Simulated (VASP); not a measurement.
A convergence study with VASP on HfN (rock salt): a few settings are varied, all else stays as given below, so the limit is that of these other settings. The cell's lengths are 1 % over those of the tabulated start and one atom is moved, so it is off equilibrium.

```xyz
2
Lattice="0.0000 2.2826 2.2826 2.2826 0.0000 2.2826 2.2826 2.2826 0.0000" Properties=species:S:1:pos:R:3 pbc="T T T"
Hf     0.0000     0.0000     0.0000
N      2.3432     2.2826     2.2826
```

These are PBE GGA, VASP's PBE PAW potentials (set 64) (plane waves; VASP) values and carry that method's errors. The last row used: 700 eV cut-off, 11×11×11 Γ-centred mesh, first-order Methfessel-Paxton smearing of 0.10 eV, potentials Hf_pv N.

| setting | E (eV/atom) | pressure (GPa) | largest force (eV/Å) | electronic steps |
|---|---|---|---|---|
| ALGO = Normal, EDIFF = 1E-2 | -10.8655 | -4.75 | 0.623 | 10 |
| ALGO = Normal, EDIFF = 1E-3 | -10.8655 | -4.71 | 0.623 | 10 |
| ALGO = Normal, EDIFF = 1E-4 | -10.8655 | -4.96 | 0.621 | 11 |
| ALGO = Normal, EDIFF = 1E-5 | -10.8655 | -4.88 | 0.622 | 12 |
| ALGO = Normal, EDIFF = 1E-6 | -10.8655 | -4.85 | 0.622 | 13 |
| ALGO = Normal, EDIFF = 1E-8 | -10.8655 | -4.85 | 0.622 | 16 |
| ALGO = Normal, EDIFF = 1E-9 | -10.8655 | -4.85 | 0.622 | 17 |
| ALGO = Fast, EDIFF = 1E-2 | -10.8653 | -4.84 | 0.634 | 10 |
| ALGO = Fast, EDIFF = 1E-3 | -10.8655 | -4.93 | 0.625 | 11 |
| ALGO = Fast, EDIFF = 1E-4 | -10.8655 | -4.72 | 0.623 | 12 |
| ALGO = Fast, EDIFF = 1E-5 | -10.8655 | -4.85 | 0.622 | 14 |
| ALGO = Fast, EDIFF = 1E-6 | -10.8655 | -4.85 | 0.622 | 15 |
| ALGO = Fast, EDIFF = 1E-7 | -10.8655 | -4.85 | 0.622 | 17 |
| ALGO = Fast, EDIFF = 1E-8 | -10.8655 | -4.85 | 0.622 | 18 |
| ALGO = Fast, EDIFF = 1E-9 | -10.8655 | -4.85 | 0.622 | 20 |
| ALGO = All, EDIFF = 1E-2 | -10.8645 | -5.02 | 0.629 | 11 |
| ALGO = All, EDIFF = 1E-3 | -10.8655 | -4.93 | 0.624 | 13 |
| ALGO = All, EDIFF = 1E-4 | -10.8655 | -4.86 | 0.621 | 14 |
| ALGO = All, EDIFF = 1E-5 | -10.8655 | -4.84 | 0.622 | 16 |
| ALGO = All, EDIFF = 1E-6 | -10.8655 | -4.85 | 0.622 | 19 |
| ALGO = All, EDIFF = 1E-7 | -10.8655 | -4.85 | 0.622 | 21 |
| ALGO = All, EDIFF = 1E-8 | -10.8655 | -4.85 | 0.622 | 24 |
| ALGO = All, EDIFF = 1E-9 | -10.8655 | -4.85 | 0.622 | 29 |

Left out are rungs that failed or repeat a setting and relaxations that didn't move; long series are thinned to 24 rows.

The compound is HfN in the rock salt structure. The cell was not relaxed at this level, it is distorted from the ideal structure. The electron count is odd and the run is not spin-polarised, which forces a metal.
